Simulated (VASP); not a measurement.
A convergence study with VASP on Au (fcc): one setting is varied, all else stays as given below, so the limit is that of these other settings. Each run relaxes cell and ions from the cell shown.

```
CELL_PARAMETERS angstrom
      0.00000     2.04000     2.04000
      2.04000     0.00000     2.04000
      2.04000     2.04000     0.00000
ATOMIC_POSITIONS crystal
  Au 0.00000 0.00000 0.00000
```

Level of theory: PBE GGA, VASP's PBE PAW potentials (set 64) (plane waves; VASP). The tightest run used: 550 eV cut-off, 20×20×20 Γ-centred mesh, first-order Methfessel-Paxton smearing of 0.10 eV, potentials Au.

```
setting        relaxed volume (Å³/atom)  E (eV/atom)  irreducible k-points
-------------  ------------------------  -----------  --------------------
2×2×2 mesh                       41.546      -0.5045                     3
3×3×3 mesh                       17.283      -3.5813                     4
4×4×4 mesh                       18.176      -3.0203                     8
5×5×5 mesh                       17.857      -3.3253                    10
6×6×6 mesh                       18.064      -3.1524                    16
7×7×7 mesh                       17.903      -3.2713                    20
8×8×8 mesh                       18.038      -3.1850                    29
9×9×9 mesh                       17.918      -3.2439                    35
10×10×10 mesh                    18.006      -3.2012                    47
```

At 2×2×2 the cell swelled to more than twice its starting volume, so that row does not describe gold near its equilibrium volume and is no guide to the limit.

Q: These are the cheaper rows. Estimate the results at 20×20×20 mesh, and how far the last row shown lies from them.

A: 
```csv
quantity,tightest run,last row shown is off by
relaxed volume (Å³/atom),17.944,0.063
E (eV/atom),-3.2208,0.0196
```

The compound is Au in the fcc structure.
